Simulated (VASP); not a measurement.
OSZICAR of a VASP run on Mg2Sn (antifluorite):

OSZICAR:
```
       N       E                     dE             d eps       ncg     rms          rms(c)
DAV:   1     0.826479903713E+02    0.82648E+02   -0.74789E+03   520   0.122E+03
DAV:   2    -0.254164756436E+01   -0.85190E+02   -0.83534E+02   520   0.288E+02
DAV:   3    -0.914219574877E+01   -0.66005E+01   -0.65290E+01   680   0.813E+01
DAV:   4    -0.930317135935E+01   -0.16098E+00   -0.16095E+00   606   0.142E+01
DAV:   5    -0.930915518875E+01   -0.59838E-02   -0.59837E-02   731   0.252E+00    0.348E+00
DAV:   6    -0.901125652985E+01    0.29790E+00   -0.32280E-01   630   0.251E+00    0.189E+00
DAV:   7    -0.892694417158E+01    0.84312E-01   -0.24368E-01   635   0.321E+00    0.446E-01
DAV:   8    -0.892574603104E+01    0.11981E-02   -0.15494E-02   635   0.161E+00    0.173E-01
DAV:   9    -0.892561473301E+01    0.13130E-03   -0.12941E-03   645   0.466E-01    0.378E-02
DAV:  10    -0.892557295853E+01    0.41774E-04   -0.12842E-04   629   0.747E-02    0.134E-02
DAV:  11    -0.892557327305E+01   -0.31452E-06   -0.24759E-05   655   0.452E-02    0.662E-03
DAV:  12    -0.892557298978E+01    0.28327E-06   -0.77026E-07   374   0.119E-02
   1 F= -.89255730E+01 E0= -.89256692E+01  d E =-.892557E+01
       N       E                     dE             d eps       ncg     rms          rms(c)
DAV:   1    -0.893225523210E+01   -0.66820E-02   -0.12723E-01   640   0.603E+00    0.407E-01
DAV:   2    -0.892713118430E+01    0.51240E-02   -0.99447E-03   635   0.170E+00    0.176E-01
DAV:   3    -0.892614025021E+01    0.99093E-03   -0.25446E-03   650   0.825E-01    0.354E-02
DAV:   4    -0.892606955539E+01    0.70695E-04   -0.10489E-04   592   0.988E-02    0.104E-02
DAV:   5    -0.892606181537E+01    0.77400E-05   -0.58194E-06   762   0.204E-02    0.387E-03
DAV:   6    -0.892605929365E+01    0.25217E-05   -0.21864E-06   320   0.246E-02    0.112E-03
DAV:   7    -0.892605925065E+01    0.43000E-07   -0.24736E-07   305   0.465E-03
   2 F= -.89260593E+01 E0= -.89261057E+01  d E =-.486261E-03
```

**Question.** Which electronic solver shows in the log?

**Answer.** It is blocked Davidson (ALGO = Normal, or the opening steps of other solvers). The INCAR had ALGO = Normal.

**Question.** Can the final energy be trusted as converged?

**Answer.** Self-consistency was reached. It stopped with EDIFF = 1E-6, NELM = 100, NSW = 60 and EDIFFG = -0.02 after 2 ionic steps (LDA (Ceperley-Alder, Perdew-Zunger), plane waves, VASP's LDA PAW potentials (set 64)).

The compound is Mg2Sn in the antifluorite structure. This run relaxes it. Symmetry was kept, so distortions that lower it aren't found. The start is the result of an earlier pass.
